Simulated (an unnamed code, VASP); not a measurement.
# Zn2SeS (ordered alloy, x = 0.5, built in the cubic cell of 8 atoms (invented)): VASP beside the unnamed code, part 2 of 2

Aim: how closely do two programs agree when they are given the same cell, functional and k mesh? The cell is generated by rule, not measured, and may not be a known phase. The cell is taken from a series of runs on this material, whose earlier steps may have relaxed, scaled, displaced or heated it; both programs get it as it stands.

VASP 6.6.1 and the unnamed code.

So far: Starting point; VASP: relaxation of cell and atoms, r2SCAN, pair 1; the unnamed code: relaxation of cell and atoms, r2SCAN, pair 1.

**4. Differences**

Known differences besides the potentials themselves: VASP keeps PBE cores, the unnamed code makes them for the functional; the data sets hold 46 valence electrons in the unnamed code (on its PAW soft_1 files) and 36 in VASP; the cutoff is 500 eV in the unnamed code and 550 eV in VASP; the unnamed code adds a Pulay correction to the stress that steers its cell, VASP none. Total energies have different zeros and are not compared.

Compared:

```csv
quantity,unnamed code,VASP,difference
volume (Å³),84.45,84.45,+0.00 %
"edge a after relaxation, in the typed setting (Å)",3.909,3.910,-0.01 %
"edge c after relaxation, in the typed setting (Å)",5.525,5.524,+0.01 %
```

**5. VASP: relaxation of cell and atoms, r2SCAN, pair 2**

The relaxed volume is the usual yardstick between codes: in a stiff, nearly cubic crystal its relative difference is about their pressure difference at one cell divided by the bulk modulus.

File INCAR:

```
SYSTEM = Zn2SeS
PREC = Accurate
ENCUT = 550
EDIFF = 1E-07
NELM = 120
ISMEAR = 0
SIGMA = 0.01
LREAL = .FALSE.
ALGO = Normal
METAGGA = R2SCAN
LASPH = .TRUE.
NBANDS = 24
LORBIT = 11
LWAVE = .FALSE.
LCHARG = .FALSE.
ISIF = 3
IBRION = 2
NSW = 80
EDIFFG = -0.005
GGA_COMPAT = .FALSE.
NELMIN = 4
EFERMI = MIDGAP
LMIXTAU = .TRUE.
KPAR = 2
```

File POSCAR:

```
Zn2SeS
1.0
    3.9094730000      0.0000000000      0.0000000000
    0.0000000000      3.9094730000      0.0000000000
    0.0000000000      0.0000000000      5.5250830000
Se S Zn
1 1 2
Direct
    0.0000000000      0.0000000000      0.0000000000
    0.5000001279      0.5000001279      0.4999999095
    0.0000000000      0.5000001279      0.7370674793
    0.5000001279      0.0000000000      0.2629325207
```

File KPOINTS:

```
Automatic mesh
0
Gamma
6 6 4
0 0 0
```

The projector-augmented-wave data sets are Se, S and Zn (PBE family, release 64).

Command:

```bash
$ mpirun -np 2 vasp_std
```

Numbers of over 12 decimals in the logs are rounded to 6 here.

The program printed:

```text
[banner, memory and clock lines left out]
running    2 mpi-ranks, on    1 nodes
[...]
[... a notice as in an earlier step ...]

 LDA part: xc-table for (None), standard interpolation
 POSCAR, INCAR and KPOINTS ok, starting setup
[...]
entering main loop
       N       E                     dE             d eps       ncg     rms          rms(c)
DAV:   1     0.196079291714E+03    0.19608E+03   -0.18337E+04  1440   0.189E+03
DAV:   2    -0.296661918081E+02   -0.22575E+03   -0.21820E+03  1544   0.375E+02
DAV:   3    -0.492352528391E+02   -0.19569E+02   -0.19467E+02  1744   0.109E+02
DAV:   4    -0.495853815193E+02   -0.35013E+00   -0.34985E+00  1680   0.153E+01
[...]
DAV:  20    -0.437316397885E+02    0.31373E-06   -0.64356E-07  1536   0.565E-03    0.115E-03
DAV:  21    -0.437316399737E+02   -0.18520E-06   -0.15869E-07  1096   0.422E-03    0.312E-04
DAV:  22    -0.437316399821E+02   -0.83887E-08   -0.14307E-08   808   0.132E-03
   1 F= -.43731640E+02 E0= -.43731640E+02  d E =-.437316E+02
[... from here on, the cycles between the ionic steps are left out ...]
   2 F= -.43731666E+02 E0= -.43731666E+02  d E =-.260487E-04
   3 F= -.43731672E+02 E0= -.43731672E+02  d E =-.318556E-04
   4 F= -.43731682E+02 E0= -.43731682E+02  d E =-.415837E-04
[...]
reached required accuracy - stopping structural energy minimisation
```

Parts of OUTCAR (step 5):

```text
  Total        0.0057720      0.0057720      0.0016693      0.0000000      0.0000000     -0.0000000
  in kB        0.1095335      0.1095335      0.0316768      0.0000000      0.0000000     -0.0000000
  external PRESSURE =       0.0835813 kB  Pullay stress =       0.0000000 kB

 POSITION                                       TOTAL-FORCE (eV/Angst)
 -----------------------------------------------------------------------------------
      3.90963      0.00000     -0.00000         0.000000      0.000000      0.000000
      1.95482      1.95482      2.76178        -0.000000      0.000000      0.000000
      0.00000      1.95482      4.06969         0.000000      0.000000     -0.003119
      1.95482      0.00000      1.45388        -0.000000      0.000000      0.003119
 -----------------------------------------------------------------------------------
    total drift:                               -0.000328     -0.000328      0.000250

  FREE ENERGIE OF THE ION-ELECTRON SYSTEM (eV)
  ---------------------------------------------------
  free  energy   TOTEN  =       -43.7316815659 eV

  energy  without entropy=      -43.7316815659  energy(sigma->0) =      -43.73168157

[... 2 parts as in an earlier step ...]

[... 2 further parts left out ...]
[key lines of the parts left out:]
E-fermi :   2.7312
```

**6. The unnamed code: relaxation of cell and atoms, r2SCAN, pair 2**

The same cell, functional and mesh now go to the unnamed code, which takes its cutoff from its data sets.

The cell is taken from a series of runs on this material, whose earlier steps may have relaxed, scaled, displaced or heated it; both programs get it as it stands.

File input.yaml:

```yaml
crystal:
  lattice:
    - [3.9094730047, 0.0, 0.0]
    - [0.0, 3.9094730047, 0.0]
    - [0.0, 0.0, 5.5250829475]
  atoms:
    - { symbol: Se, position: [0.0, 0.0, 0.0] }
    - { symbol: S, position: [0.5, 0.5, 0.5] }
    - { symbol: Zn, position: [0.0, 0.5, 0.7370674869] }
    - { symbol: Zn, position: [0.5, 0.0, 0.2629325131] }
kpoints:
  mp_grid: { grid: [6, 6, 4] }
hamiltonian:
  xc: r2scan
  pseudopotentials: { kind: paw, paw: { folder: soft_1 } }
scf:
  occupations: { method: fixed }
output:
  forces: true
  stress: true
  eigenvalues: true
relax:
  adjacent_minimum: "off"
  f_tol: 0.001
  max_steps: 60
  cell: { stress_tol: 0.01 }
```

Command:

```bash
$ dft run input.yaml --threads 4 --pin off --max-ram 9216MiB --backend cpu --events-out ev --progress --plain --runs-dir out
```

The program printed:

```text
[...]
Crystal: 4 atoms, lattice volume = 84.445 Å³
Basis set: ecut = 500 eV, 2157 PW (Γ), exchange–correlation on 120×120×180 points (64 copies of the dense FFT grid, shifted against one another)
Bands: 28, of which v1, the nominal top of the filled ones, is band 23 counted from 1 (22 counted from 0)
Symmetry: 8 space group operations
[...]
--- Relaxed structure (2 steps of the walk, 2 accepted, 1 SCFs on fresh bases) ---
[...]
cell:  # Å, volume = 84.4590 Å³
    - [3.910003, 0.0, 0]
    - [0.0, 3.910003, 0.0]
    - [0, 0.0, 5.524485]
  atoms:
    - { symbol: Se, position: [0, 0.0, 0] }
    - { symbol: S, position: [0.5, 0.5, 0.5] }
    - { symbol: Zn, position: [0, 0.5, 0.737088] }
    - { symbol: Zn, position: [0.5, 0.0, 0.262912] }
[key lines of the parts left out:]
SCF converged after 7 iterations
Free energy (F): -13038.925647 eV
Fermi energy:    6.007280 eV
P = ⅓ Tr σ = 0.0066 GPa (0.066 kbar)
```

The job ended after 30 s (4 threads of Intel Xeon at 2.50GHz (Skylake/Cascade Lake), shared host; peak memory 0.59 GiB).

**7. Comparison**

What differs besides the data sets and the points named for the pairs above, as far as they apply: fixed occupations in the unnamed code, narrow Gaussian smearing in VASP; the data sets hold 46 valence electrons in the unnamed code (on its PAW soft_1 files) and 36 in VASP. Total energies have different zeros and are not compared.

The two programs side by side:

```csv
quantity,unnamed code,VASP,difference
volume (Å³),84.46,84.43,+0.04 %
"edge a after relaxation, in the typed setting (Å)",3.910,3.910,+0.01 %
"edge c after relaxation, in the typed setting (Å)",5.524,5.524,+0.02 %
```

**8. The unnamed code: relaxation of cell and atoms, r2SCAN, pair 3**

The relaxed volume is the usual yardstick between codes: in a stiff, nearly cubic crystal its relative difference is about their pressure difference at one cell divided by the bulk modulus.

The cell is taken from a series of runs on this material, whose earlier steps may have relaxed, scaled, displaced or heated it; both programs get it as it stands.

input.yaml, the sections that differ from step 6:

```yaml
crystal:
  lattice:
    - [3.916664, 0.0, 0.0]
    - [0.0, 3.916664, 0.0]
    - [0.0, 0.0, 5.539]
  atoms:
    - { symbol: Se, position: [0.0, 0.0, 0.0] }
    - { symbol: S, position: [0.5, 0.5, 0.5] }
    - { symbol: Zn, position: [0.0, 0.5, 0.75] }
    - { symbol: Zn, position: [0.5, 0.0, 0.25] }
scf:
  occupations: { method: gaussian, width: 0.1 }
relax:
  adjacent_minimum: "off"
  f_tol: 0.05
  max_steps: 80
  cell: { stress_tol: 0.5 }
# kpoints, hamiltonian, output: as in step 6
```

The program printed:

```text
[...]
Crystal: 4 atoms, lattice volume = 84.970 Å³
Basis set: ecut = 500 eV, 2157 PW (Γ), exchange–correlation on 120×120×180 points (64 copies of the dense FFT grid, shifted against one another)
Bands: 28, of which v1, the nominal top of the filled ones, is band 23 counted from 1 (22 counted from 0)
Symmetry: 8 space group operations
[...]
--- Relaxed structure (3 steps of the walk, 3 accepted, 1 SCFs on fresh bases) ---
[...]
cell:  # Å, volume = 84.4032 Å³
    - [3.907939, 0, 0.0]
    - [0, 3.907939, 0.0]
    - [0.0, 0.0, 5.526666]
  atoms:
    - { symbol: Se, position: [0, 0, -3.1318351254320406e-19] }
    - { symbol: S, position: [0.5, 0.5, 0.5] }
    - { symbol: Zn, position: [0, 0.5, 0.737037] }
    - { symbol: Zn, position: [0.5, 0, 0.262963] }
[key lines of the parts left out:]
SCF converged after 4 iterations
Free energy (F): -13038.925622 eV
Fermi energy:    7.100188 eV
P = ⅓ Tr σ = 0.0533 GPa (0.533 kbar)
```

Elapsed: 40 s, on 4 threads of Intel Xeon at 2.50GHz (Skylake/Cascade Lake), shared host; peak memory 0.58 GiB.

**9. VASP: relaxation of cell and atoms, r2SCAN, pair 3**

The same cell, functional, mesh and smearing now go to VASP, with its own data sets.

INCAR: that of step 5 with these lines changed.

```diff
@@ -6,3 +6,3 @@
 ISMEAR = 0
-SIGMA = 0.01
+SIGMA = 0.1
 LREAL = .FALSE.
```

File POSCAR:

```
Zn2SeS
1.0
    3.9166640000      0.0000000000      0.0000000000
    0.0000000000      3.9166640000      0.0000000000
    0.0000000000      0.0000000000      5.5390000000
Se S Zn
1 1 2
Direct
    0.0000000000      0.0000000000      0.0000000000
    0.5000000000      0.5000000000      0.5000000000
    0.0000000000      0.5000000000      0.7500000000
    0.5000000000      0.0000000000      0.2500000000
```

KPOINTS is that of step 5.

Command:

```bash
$ mpirun -np 2 vasp_std
```

The program printed:

```text
[... set-up lines as in an earlier step ...]
 entering main loop
       N       E                     dE             d eps       ncg     rms          rms(c)
DAV:   1     0.194986988241E+03    0.19499E+03   -0.18277E+04  1440   0.189E+03
DAV:   2    -0.296564807367E+02   -0.22464E+03   -0.21698E+03  1544   0.370E+02
DAV:   3    -0.492004127684E+02   -0.19544E+02   -0.19450E+02  1832   0.108E+02
DAV:   4    -0.495397399341E+02   -0.33933E+00   -0.33920E+00  1592   0.147E+01
[...]
DAV:  21    -0.436789149600E+02   -0.19704E-06   -0.16780E-07  1192   0.304E-03    0.121E-03
DAV:  22    -0.436789151321E+02   -0.17203E-06   -0.45093E-08  1000   0.191E-03    0.909E-04
DAV:  23    -0.436789151391E+02   -0.69854E-08   -0.54150E-09   792   0.597E-04
   1 F= -.43678915E+02 E0= -.43678915E+02  d E =-.436789E+02
[... from here on, the cycles between the ionic steps are left out ...]
   2 F= -.43718962E+02 E0= -.43718962E+02  d E =-.400468E-01
   3 F= -.43729951E+02 E0= -.43729951E+02  d E =-.510357E-01
   4 F= -.43720904E+02 E0= -.43720904E+02  d E =-.419889E-01
   5 F= -.43731709E+02 E0= -.43731709E+02  d E =-.527936E-01
   6 F= -.43731788E+02 E0= -.43731788E+02  d E =-.528730E-01
   7 F= -.43731778E+02 E0= -.43731778E+02  d E =-.528633E-01
   8 F= -.43731808E+02 E0= -.43731808E+02  d E =-.296710E-04
   9 F= -.43731811E+02 E0= -.43731811E+02  d E =-.326757E-04
  10 F= -.43731815E+02 E0= -.43731815E+02  d E =-.368744E-04
  11 F= -.43731798E+02 E0= -.43731798E+02  d E =0.175457E-04
 trial-energy change:    0.000018  1 .order   -0.000006   -0.000013   -0.000000
 step:   1.3049(harm=  1.3049)  dis= 0.00049  next Energy=   -43.731822 (dE=-0.649E-05)
 reached required accuracy - stopping structural energy minimisation
```

Hardware: 2 MPI ranks of Intel Xeon 6975P-C (Granite Rapids), shared host.

OUTCAR, selected parts (step 9):

```text
  Total       -0.0038830     -0.0038830      0.0020496      0.0000000      0.0000000     -0.0000000
  in kB       -0.0736743     -0.0736743      0.0388879      0.0000000      0.0000000     -0.0000000
  external PRESSURE =      -0.0361536 kB  Pullay stress =       0.0000000 kB

 POSITION                                       TOTAL-FORCE (eV/Angst)
 -----------------------------------------------------------------------------------
      0.00000      0.00000      0.00000         0.000000      0.000000      0.000000
      1.95524      1.95524      2.76107         0.000000      0.000000      0.000000
     -0.00000      1.95524      4.06835         0.000000     -0.000000     -0.000356
      1.95524      0.00000      1.45379        -0.000000      0.000000      0.000356
 -----------------------------------------------------------------------------------
    total drift:                                0.000000     -0.000000      0.000000

  FREE ENERGIE OF THE ION-ELECTRON SYSTEM (eV)
  ---------------------------------------------------
  free  energy   TOTEN  =       -43.7317977688 eV

  energy  without entropy=      -43.7317977688  energy(sigma->0) =      -43.73179777

[... 2 parts as in an earlier step ...]

[... 2 further parts left out ...]
[key lines of the parts left out:]
E-fermi :   2.7289
```

**10. Side by side**

What differs besides the data sets and the points named for the pairs above, as far as they apply: the data sets hold 46 valence electrons in the unnamed code (on its PAW soft_1 files) and 36 in VASP. Total energies have different zeros and are not compared.

Compared:

```
                                         quantity  unnamed  VASP  difference
                                      volume (Å³)   84.40  84.44     -0.05 %
edge a after relaxation, in the typed setting (Å)   3.908  3.910     -0.07 %
edge c after relaxation, in the typed setting (Å)   5.527  5.522     +0.08 %
```

**11. What came out**

| Property | Result |
| --- | --- |
| difference in edge c after relaxation, in the typed setting (relaxation of cell and atoms, r2SCAN, pair 1) | 0.014 % |
| difference in volume (relaxation of cell and atoms, r2SCAN, pair 2) | 0.035 % |
| difference in edge c after relaxation, in the typed setting (relaxation of cell and atoms, r2SCAN, pair 3) | 0.083 % |

What this shows: The difference in edge c after relaxation, in the typed setting is 0.083 % (relaxation of cell and atoms, r2SCAN, pair 3), within the 1.2 % picked in this series as the mark of a large difference, as far as the stopping tolerances let one tell. The data sets hold unlike numbers of valence electrons (46 in the unnamed code and 36 in VASP), so part of the differences may come from the potentials. Such differences can come from data sets, numerical settings and the points named under the comparisons, not from the functional's error against experiment.

[Lines on the potential files, build, host, timing and source positions are cut from VASP's logs without a mark.]

[Logs are printed without paths, hosts, clocks, repeated set-up lines and the standing remarks that a program may print on its own settings, such as how far it seeks lower states.]

[Hosts, paths, dates, database ids (printed as entryN), source tags and the programs' standing remarks are cut or masked in the printed files.]

[VASP runs that did not converge can be left out without a line of their own.]
